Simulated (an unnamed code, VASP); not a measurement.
# Hf3P2N2: VASP beside the unnamed code

```
Hf P N
1.0
     8.21307    0.00000    0.00000
     0.00000    3.53093    0.00000
    -3.34604    0.00000    8.11008
Hf P N
6 4 4
Direct
  0.31650 0.25000 0.94420
  0.68350 0.75000 0.05580
  0.52020 0.25000 0.67010
  0.47980 0.75000 0.32990
  0.11750 0.25000 0.35220
  0.88250 0.75000 0.64780
  0.75800 0.25000 0.34850
  0.24200 0.75000 0.65150
  0.91550 0.25000 0.94410
  0.08450 0.75000 0.05590
  0.68040 0.25000 0.51080
  0.31960 0.75000 0.48920
  0.57330 0.25000 0.17840
  0.42670 0.75000 0.82160
```

The cell was built by a generator and needn't be a form met in nature.

Alike in both runs: task single point; functional PBEsol; k mesh 4 × 7 × 3; no spin polarisation.

```csv
,VASP,unnamed code
version,VASP 6.6.1,unnamed code
potentials or method,"VASP PAW PBE potentials, release 64 (Hf_pv, P, N)",PAW plane waves
plane-wave cutoff (eV),520,420
occupations,"fermi-dirac, width 0.1 eV",fermi-dirac
valence electrons in the cell,100,196
```

```tsv
	VASP	unnamed code	unnamed code less VASP
pressure (GPa)	-21.3	-20.4	+0.87
largest component of the traceless stress (GPa)	1.64	1.63	-0.006
rms of the force components (eV/Å)	1.070	1.071	+0.0009
```

Atom by atom the forces differ by 0.029 eV/Å (rms over components). The two sets of potentials don't hold the same shells in valence.

Caveats: so large a pressure means that the cell lies far from this level's equilibrium, or that cutoff or potentials fall short (VASP); the potentials were made for another functional, which shifts forces and pressure (VASP). Spin-orbit coupling is left out, which matters for the levels of Hf.
